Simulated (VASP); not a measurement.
Method: revPBE GGA, VASP's PBE PAW potentials (set 64) (plane waves; VASP).

VASP input:

### KPOINTS
```
Automatic mesh
0
G
  10 10 10
0 0 0
```

**POSCAR**
```
HgSe
4.3888860
  0.0000000000   0.7071068428   0.7071068428
  0.7071068428   0.0000000000   0.7071068428
  0.7071068428   0.7071068428   0.0000000000
Hg Se
1 1
Direct
  0.0000000000   0.0000000000   0.0000000000
  0.2500000000   0.2500000000   0.2500000000
```

**INCAR**
```
SIGMA = 0.1   ! width (eV)
EDIFF = 1E-7   ! SCF stop (eV)
LREAL = F
SYSTEM = HgSe
PREC = Accurate
LMAXMIX = 6
LCHARG = F
NELM = 100
GGA = RE
LASPH = T   ! aspherical one-centre terms
ISIF = 2
LWAVE = F
ALGO = Normal
ENCUT = 520
ISMEAR = 1
```

POTCAR, in this order: Hg Se (PBE.64 set). Program: vasp_std.

Unless said otherwise, spin-orbit coupling is left out, though it shifts the bands of the heavy elements here.

Task: What does the run give for the energy per atom (σ→0), pressure, band gap (on the k-mesh)?

Result: 
The energy per atom (σ→0) is -1.721 eV/atom, the band gap (on the k-mesh) comes out as none (metal, semimetal or under 0.01 eV) and the pressure comes out as 27.4 kbar.

**OSZICAR**
```
...
DAV:   8    -0.344187996826E+01   -0.65659E-03   -0.16238E-02  1252   0.182E+00    0.224E-01
DAV:   9    -0.344189922541E+01   -0.19257E-04   -0.22310E-03  1452   0.729E-01    0.867E-02
DAV:  10    -0.344195812050E+01   -0.58895E-04   -0.24894E-04  1272   0.224E-01    0.376E-02
DAV:  11    -0.344200562495E+01   -0.47504E-04   -0.11451E-04  1262   0.105E-01    0.155E-02
DAV:  12    -0.344200292095E+01    0.27040E-05   -0.15429E-05  1447   0.618E-02    0.657E-03
DAV:  13    -0.344200436313E+01   -0.14422E-05   -0.43363E-06  1252   0.135E-02    0.342E-03
DAV:  14    -0.344200427801E+01    0.85128E-07   -0.35149E-07  1459   0.637E-03
   1 F= -.34420043E+01 E0= -.34420691E+01  d E =0.194420E-03
```

The compound is HgSe in the zinc blende structure. This cell is one point of a volume scan, at 0.94 of the reference volume.
